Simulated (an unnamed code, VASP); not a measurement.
**One calculation of Lu4C3, two programs**

The input INCAR:

```
PREC = Accurate ; ENCUT = 600
EDIFF = 1E-6 ; ISMEAR = 0
SIGMA = 0.1 ; LREAL = False
LASPH = True ; NELM = 100
ALGO = Normal ; ISIF = 3
LWAVE = False ; LCHARG = False
GGA = PE ; IBRION = 2
NSW = 90 ; EDIFFG = -0.04
```

Contents of KPOINTS:

```
regular mesh
0
Gamma
  4 4 4
```

POSCAR

```
Lu4C3
1.0
    5.1866818800      0.0000000000      0.0000000000
    0.0000000000      5.1866818800      0.0000000000
    0.0000000000      0.0000000000      5.1866818800
Lu C
4 3
Direct
    0.5000000000      0.0000000000      0.0000000000
    0.0000000000      0.5000000000      0.0000000000
    0.0000000000      0.0000000000      0.5000000000
    0.5000000000      0.5000000000      0.5000000000
    0.0000000000      0.5000000000      0.5000000000
    0.5000000000      0.0000000000      0.5000000000
    0.5000000000      0.5000000000      0.0000000000
```

Input for the unnamed code:

```yaml
crystal:
  lattice:
    - [5.18668188, 0.0, 0.0]
    - [0.0, 5.18668188, 0.0]
    - [0.0, 0.0, 5.18668188]
  atoms:
    - { symbol: Lu, position: [0.5, 0.0, 0.0] }
    - { symbol: Lu, position: [0.0, 0.5, 0.0] }
    - { symbol: Lu, position: [0.0, 0.0, 0.5] }
    - { symbol: Lu, position: [0.5, 0.5, 0.5] }
    - { symbol: C, position: [0.0, 0.5, 0.5] }
    - { symbol: C, position: [0.5, 0.0, 0.5] }
    - { symbol: C, position: [0.5, 0.5, 0.0] }
basis:
  ecutwfc: 420
kpoints:
  mp_grid: { grid: [4, 4, 4] }
hamiltonian:
  xc: pbe
scf:
  occupations: { method: gaussian, width: 0.1 }
  lower_state_search: "off"
output:
  forces: true
  stress: true
  eigenvalues: true
relax:
  adjacent_minimum: "off"
  f_tol: 0.04
  max_steps: 70
  cell: { stress_tol: 0.4 }
```

Alike in both runs: task relaxation of cell and atoms; functional PBE; k mesh 4 × 4 × 4; occupations gaussian, width 0.1 eV; no spin polarisation.

|  | VASP | unnamed code |
| --- | --- | --- |
| version | VASP 6.6.1 | unnamed code |
| potentials or method | VASP PAW PBE potentials, release 64 (Lu, C) | scalar-relativistic, plane waves, PAW |
| plane-wave cutoff (eV) | 600 | 420 |
| valence electrons in the cell | 112 | 112 |

```tsv
	VASP	unnamed code	unnamed code less VASP
gap on the k mesh at the Fermi level, each at its own relaxed structure (eV)	none	none	-
relaxed volume (Å³/atom)	16.81	16.77	-0.041
relaxed cell length with the largest relative difference (Å)	4.900	4.896	-0.0040
energy change over the relaxation (meV/atom)	-158	-168	-9.8
```

A gap of «none» marks a metal or a gap that the smearing closes.

Caveats: the volume moved by over 15 % (VASP). Spin-orbit coupling is left out, which matters for the levels of Lu.

How long it took:

|  | unnamed code | VASP |
| --- | --- | --- |
| wall time | 49 s | not given |
| run on | 1 thread | 1 core |
| processor | Arm Neoverse V1 | Intel Xeon 6975P-C (Granite Rapids) |
| launch command | `dft run input.yaml --threads 1 --pin off --max-ram 2048MiB --backend cpu --events-out ev --progress --plain --runs-dir out` | `mpirun -np 1 vasp_std > vasp.out` |

Each run was timed once on a host shared with other jobs, which can slow it. The unnamed code's time covers its whole relaxation, of 5 steps. The unnamed code was a development build.
